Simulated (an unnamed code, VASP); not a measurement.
**MoW5S12 in two plane-wave programs**

One calculation is typed for both programs; each brings its own data sets. How far apart do they land? The cell is taken from a series of runs on this material, whose earlier steps may have relaxed, scaled, displaced or heated it; both programs get it as it stands.

Main program and level: unnamed code; plane waves, with VASP 6.6.1 beside it; r2SCAN.

The structure was built from a prototype and need not be the compound's stable phase.

## Step 1: Set-up

The cell holds 18 atoms: 5 W, 1 Mo and 12 S. Its edges and angles: a = 6.317 Å, b = 7.826 Å, c = 7.826 Å, α = 115.5°, β = 101.6°, γ = 66.2°. It derives from MoS2 and WS2. As first built, before any earlier steps moved the atoms or strained the cell (in the runner's words): kind substitutional alloy; site Mo; solute W; x 0.8333; order layered; lattice linear between the end members' cells.

## Step 2: VASP: single point, r2SCAN

With cell and atoms fixed, the geometry can't cause a difference; cores, projectors, grids and the points listed under the comparison can.

Lines of VASP's logs that name or quote its potential files are left out.

File INCAR:

```
SYSTEM = MoW5S12
PREC = Accurate
ENCUT = 660
EDIFF = 1E-06
NELM = 120
ISMEAR = -1
SIGMA = 0.02
LREAL = .FALSE.
ALGO = Normal
METAGGA = R2SCAN
LASPH = .TRUE.
NBANDS = 76
LORBIT = 11
LWAVE = .FALSE.
LCHARG = .FALSE.
ISIF = 2
GGA_COMPAT = .FALSE.
EFERMI = MIDGAP
LMIXTAU = .TRUE.
KPAR = 4
```

File POSCAR:

```
MoW5S12
1.0
    3.1582500000     -5.4702494631      0.0000000000
    4.7373750000     -0.9117082439     -6.1616666666
    3.1582500000      3.6468329754      6.1616666666
W Mo S
5 1 12
Direct
    0.4995721391      0.9999643137      0.0002334685
    0.0006900792      0.9995454417      0.9998371824
    0.6665415825      0.3342271681      0.3344969148
    0.8331804885      0.6661218494      0.6663993388
    0.3338777751      0.6661319569      0.6663840859
    0.1668116837      0.3330446495      0.3334166796
    0.9872895595      0.3036720776      0.5575003723
    0.4877936773      0.3036817687      0.5574925253
    0.1543216905      0.6363224170      0.8900245980
    0.6542548664      0.6368623717      0.8906853757
    0.3209308075      0.9696685709      0.2234484264
    0.8207413176      0.9707474677      0.2240821792
    0.7902023531      0.5852491976      0.3321921787
    0.2906518544      0.5852435147      0.3321692588
    0.9572332305      0.9178833924      0.6648395815
    0.4571094830      0.9185106840      0.6653568267
    0.1238258172      0.2512414663      0.9982643328
    0.6239715947      0.2518816921      0.9991766745
```

File KPOINTS:

```
Automatic mesh
0
Gamma
4 4 4
0 0 0
```

Potentials, in the order of the species: W, Mo_sv and S (PBE family, release 64).

The run is started by

```bash
> mpirun -np 4 vasp_std
```

Numbers of over 12 decimals in the logs are rounded to 6 here.

The log of the run:

```text
[banner, memory and clock lines left out]
running    4 mpi-ranks, on    1 nodes
 distrk:  each k-point on    1 cores,    4 groups
 distr:  one band on    1 cores,    1 groups

 POSCAR found type information on POSCAR W MoS
 POSCAR found :  3 types and      18 ions
|                                                                             |
|               ----> ADVICE to this user running VASP <----                  |
|                                                                             |
|     You have a (more or less) 'large supercell' and for larger cells it     |
|     might be more efficient to use real-space projection operators.         |
|     Therefore, try LREAL= Auto in the INCAR file.                           |
|     Mind: For very accurate calculation, you might also keep the            |
|     reciprocal projection scheme (i.e. LREAL=.FALSE.).                      |
|                                                                             |

|                                                                             |
|               ----> ADVICE to this user running VASP <----                  |
|                                                                             |
|     You enforced a specific xc type in the INCAR file but a different       |
|     [... a line on the potential file left out ...]
|     I HOPE YOU KNOW WHAT YOU ARE DOING!                                     |
|                                                                             |

 LDA part: xc-table for (None), standard interpolation
 POSCAR, INCAR and KPOINTS ok, starting setup
 FFT: planning ... GRIDC
 FFT: planning ... GRID_SOFT
 FFT: planning ... GRID
 WAVECAR not read
 entering main loop
       N       E                     dE             d eps       ncg     rms          rms(c)
DAV:   1     0.559225479866E+03    0.55923E+03   -0.64285E+04  5808   0.172E+03
DAV:   2    -0.337444089173E+03   -0.89667E+03   -0.85645E+03  6668   0.360E+02
DAV:   3    -0.419512534310E+03   -0.82068E+02   -0.80666E+02  6992   0.989E+01
DAV:   4    -0.422185133267E+03   -0.26726E+01   -0.26474E+01  7168   0.188E+01
DAV:   5    -0.422283907273E+03   -0.98774E-01   -0.98513E-01  7496   0.347E+00    0.650E+01
DAV:   6    -0.407032567926E+03    0.15251E+02   -0.34837E+01  7332   0.212E+01    0.336E+01
DAV:   7    -0.394467325914E+03    0.12565E+02   -0.12811E+01  6924   0.139E+01    0.181E+01
DAV:   8    -0.395101991953E+03   -0.63467E+00   -0.45574E+00  6848   0.824E+00    0.622E+00
DAV:   9    -0.395400105471E+03   -0.29811E+00   -0.17446E+00  7296   0.542E+00    0.162E+00
DAV:  10    -0.395740210683E+03   -0.34011E+00   -0.26669E-01  6544   0.194E+00    0.101E+00
DAV:  11    -0.395768728011E+03   -0.28517E-01   -0.31132E-02  6840   0.804E-01    0.516E-01
DAV:  12    -0.395795295213E+03   -0.26567E-01   -0.24355E-02  6536   0.681E-01    0.325E-01
DAV:  13    -0.395795924135E+03   -0.62892E-03   -0.37382E-03  6704   0.258E-01    0.191E-01
DAV:  14    -0.395796645540E+03   -0.72140E-03   -0.83437E-04  6848   0.132E-01    0.997E-02
DAV:  15    -0.395796700132E+03   -0.54592E-04   -0.25499E-04  6536   0.695E-02    0.798E-02
DAV:  16    -0.395796690971E+03    0.91605E-05   -0.15721E-04  6312   0.539E-02    0.180E-02
DAV:  17    -0.395796781525E+03   -0.90554E-04   -0.98524E-05  6268   0.477E-02    0.769E-03
DAV:  18    -0.395796787535E+03   -0.60101E-05   -0.48753E-06  6856   0.963E-03    0.384E-03
DAV:  19    -0.395796788311E+03   -0.77534E-06   -0.41892E-07  3808   0.351E-03
   1 F= -.39579679E+03 E0= -.39579679E+03  d E =-.100073E-13
```

Parts of OUTCAR (step 2):

```text
ion  position               nearest neighbor table
   1  0.500  1.000  0.000-  17 2.40  11 2.40  16 2.40  10 2.40  18 2.40  12 2.40   2 3.15   6 3.16
                             5 3.16   4 3.16   2 3.16   3 3.17
   2  0.001  1.000  1.000-  17 2.40  11 2.40  15 2.40   9 2.40  18 2.40  12 2.40   1 3.15   6 3.16
                             5 3.16   4 3.16   1 3.16   3 3.17
   3  0.667  0.334  0.334-  13 2.40  14 2.40   7 2.40   8 2.40  18 2.40  12 2.40   4 3.15   5 3.15
                             6 3.16   6 3.16   1 3.17   2 3.17
   4  0.833  0.666  0.666-  13 2.40   7 2.40  16 2.40  10 2.40  15 2.40   9 2.40   3 3.15   5 3.15
                             6 3.16   2 3.16   1 3.16   5 3.16
   5  0.334  0.666  0.666-  14 2.40   8 2.40  16 2.40  10 2.40  15 2.40   9 2.40   3 3.15   4 3.15
                             6 3.16   2 3.16   1 3.16   4 3.16
   6  0.167  0.333  0.333-  17 2.40  13 2.40  14 2.40   7 2.40   8 2.40  11 2.40   1 3.16   4 3.16
                             5 3.16   3 3.16   2 3.16   3 3.16
   7  0.987  0.304  0.558-   4 2.40   3 2.40   6 2.40
   8  0.488  0.304  0.557-   5 2.40   3 2.40   6 2.40
   9  0.154  0.636  0.890-   4 2.40   5 2.40   2 2.40
  10  0.654  0.637  0.891-   4 2.40   1 2.40   5 2.40
  11  0.321  0.970  0.223-   1 2.40   2 2.40   6 2.40
  12  0.821  0.971  0.224-   1 2.40   2 2.40   3 2.40
  13  0.790  0.585  0.332-   4 2.40   3 2.40   6 2.40
  14  0.291  0.585  0.332-   5 2.40   3 2.40   6 2.40
  15  0.957  0.918  0.665-   4 2.40   2 2.40   5 2.40
  16  0.457  0.919  0.665-   4 2.40   5 2.40   1 2.40
  17  0.124  0.251  0.998-   1 2.40   2 2.40   6 2.40
  18  0.624  0.252  0.999-   1 2.40   2 2.40   3 2.40

  LATTYP: Found a triclinic cell.
 ALAT       =    14.6641280172
 B/A-ratio  =     1.3833677951
 C/A-ratio  =     1.5530732277
 COS(alpha) =     0.0215899148
 COS(beta)  =     0.3285347213
 COS(gamma) =     0.9501874623

 Subroutine GETGRP returns: Found  1 space group operations
 (whereof  1 operations were pure point group operations)

The static configuration has the point symmetry C_1 .

 Found     36 irreducible k-points:

   k-points           NKPTS =     36   k-points in BZ     NKDIM =     36   number of bands    NBANDS=     76

   dimension x,y,z NGX =    54 NGY =   70 NGZ =   70
   dimension x,y,z NGXF=   108 NGYF=  140 NGZF=  140

   ENCUT  =  660.0 eV  48.51 Ry    6.96 a.u.  13.23 16.39 16.39*2*pi/ulx,y,z

   NELECT =     116.0000    total number of electrons

 k-points in reciprocal lattice and weights: Automatic mesh
   0.00000000  0.00000000  0.00000000       0.016
   0.25000000  0.00000000 -0.00000000       0.031
   0.50000000  0.00000000 -0.00000000       0.016
   0.00000000  0.25000000  0.00000000       0.031
   0.25000000  0.25000000  0.00000000       0.031
   0.50000000  0.25000000  0.00000000       0.031
  -0.25000000  0.25000000  0.00000000       0.031
   0.00000000  0.50000000  0.00000000       0.016
   0.25000000  0.50000000  0.00000000       0.031
[...]
0.25000000  0.50000000  0.50000000       0.031
   0.50000000  0.50000000  0.50000000       0.016

 average (electrostatic) potential at core
       1 -45.4727       2 -45.4709       3 -45.4857       4 -45.4751       5 -45.4779
       6 -81.0146       7 -88.5630       8 -88.5617       9 -88.5859      10 -88.5889
      11 -88.5592      12 -88.5829      13 -88.5581      14 -88.5569      15 -88.5818
      16 -88.5845      17 -88.5540      18 -88.5788

 E-fermi :   7.0561

 k-point     1 :       0.0000    0.0000    0.0000
  band No.  band energies     occupation
    ...
     54       4.7300      2.00000
     55       4.8769      2.00000
     56       5.1099      2.00000
     57       5.1280      2.00000
     58       5.2239      2.00000
     59       8.2978      0.00000
     60       8.5242      0.00000
     61       8.5267      0.00000
     62       8.5949      0.00000
     63       8.6989      0.00000
    ...

 k-point     2 :       0.2500    0.0000   -0.0000
  band No.  band energies     occupation
    ...
     54       4.7868      2.00000
     55       4.8437      2.00000
     56       4.9204      2.00000
     57       5.4459      2.00000
     58       5.5052      2.00000
     59       8.1123      0.00000
     60       8.2150      0.00000
     61       8.3335      0.00000
     62       8.4837      0.00000
     63       8.5494      0.00000
    ...

 k-point     3 :       0.5000    0.0000   -0.0000
  band No.  band energies     occupation
    ...
     54       4.8636      2.00000
     55       5.1056      2.00000
     56       5.1178      2.00000
     57       5.1478      2.00000
     58       5.1673      2.00000
     59       8.0259      0.00000
     60       8.0753      0.00000
     61       8.2367      0.00000
     62       8.2895      0.00000
     63       8.4164      0.00000
    ...

  Total        5.0438468      5.0361821      3.6429296      0.0064468      0.0008285      0.0006370
  in kB       25.3045943     25.2661410     18.2762997      0.0323430      0.0041564      0.0031959
  external PRESSURE =      22.9490117 kB  Pullay stress =       0.0000000 kB

  energy-cutoff  :      660.00
  volume of cell :      319.35
      direct lattice vectors                 reciprocal lattice vectors
     3.158250000 -5.470249463  0.000000000     0.052771841 -0.152339183  0.063114237
     4.737375000 -0.911708244 -6.161666667     0.105543682  0.060935673 -0.090163195
     3.158250000  3.646832975  6.161666667     0.105543682  0.060935673  0.072130556

 POSITION                                       TOTAL-FORCE (eV/Angst)
 -----------------------------------------------------------------------------------
      6.31572     -3.64361     -6.16001         0.000933     -0.018849     -0.001036
      7.89514      2.73117      0.00180        -0.015726      0.011157     -0.001148
      4.74489     -2.73101      0.00166        -0.018158     -0.010791     -0.000739
      7.89172     -2.73477      0.00171         0.017732      0.010112     -0.001429
      6.31479     -0.00352      0.00155         0.018341      0.009358     -0.001310
      3.15760     -0.00023      0.00229        -0.005023     -0.001599     -0.001075
      6.31744     -3.64447      1.56401         0.000530      0.015174     -0.034957
      4.73993     -0.91214      1.56390         0.013710     -0.006671     -0.034905
      6.31280      1.82145      1.56323         0.001612      0.001217     -0.053001
      7.89636     -0.91139      1.56397        -0.000484     -0.000586     -0.052054
      6.31297     -1.82475     -4.59796        -0.012809     -0.008074     -0.034324
      7.89861     -4.55751     -4.60070        -0.001590     -0.000651     -0.053467
      6.31735     -3.64473     -1.55925         0.001454      0.014851      0.035525
      4.73954     -0.91214     -1.55936         0.013479     -0.006143      0.035747
      9.47127     -3.64859     -1.55917         0.001383      0.000227      0.054436
      7.89636     -0.91147     -1.55985        -0.000920     -0.000115      0.053511
      4.73407      2.73409      4.60291        -0.013623     -0.008028      0.034759
      6.31957      0.00091      4.60458        -0.000841     -0.000590      0.055467
 -----------------------------------------------------------------------------------
    total drift:                               -0.000041      0.000067     -0.000625

  FREE ENERGIE OF THE ION-ELECTRON SYSTEM (eV)
  ---------------------------------------------------
  free  energy   TOTEN  =      -395.7967883106 eV

  energy  without entropy=     -395.7967883106  energy(sigma->0) =     -395.79678831

 total charge
# of ion       s       p       d       tot
------------------------------------------
    1        0.551   0.729   4.275   5.555
    2        0.550   0.728   4.274   5.553
    3        0.552   0.731   4.274   5.557
    4        0.551   0.730   4.277   5.558
    5        0.550   0.730   4.277   5.558
    6        2.281   6.225   3.938  12.444
    7        1.354   2.384   0.000   3.738
    8        1.354   2.384   0.000   3.738
    9        1.353   2.388   0.000   3.741
   10        1.353   2.388   0.000   3.742
   11        1.354   2.384   0.000   3.738
   12        1.353   2.388   0.000   3.741
   13        1.354   2.385   0.000   3.739
   14        1.354   2.385   0.000   3.738
   15        1.353   2.389   0.000   3.741
   16        1.353   2.389   0.000   3.742
   17        1.354   2.385   0.000   3.738
   18        1.353   2.388   0.000   3.741
--------------------------------------------------
tot         21.275  38.511  25.316  85.102

[... 3 further parts left out ...]
```

This run has no spin polarisation, so a moment on W and Mo, if there is one, isn't seen.

(Continued in part 2 of 2.)

[Lines on the potential files, build, host, timing and source positions are cut from VASP's logs without a mark.]

[Logs are printed without paths, hosts, clocks, repeated set-up lines and the standing remarks that a program may print on its own settings, such as how far it seeks lower states.]

[Hosts, paths, dates, database ids (printed as entryN), source tags and the programs' standing remarks are cut or masked in the printed files.]

[VASP runs that did not converge can be left out without a line of their own.]
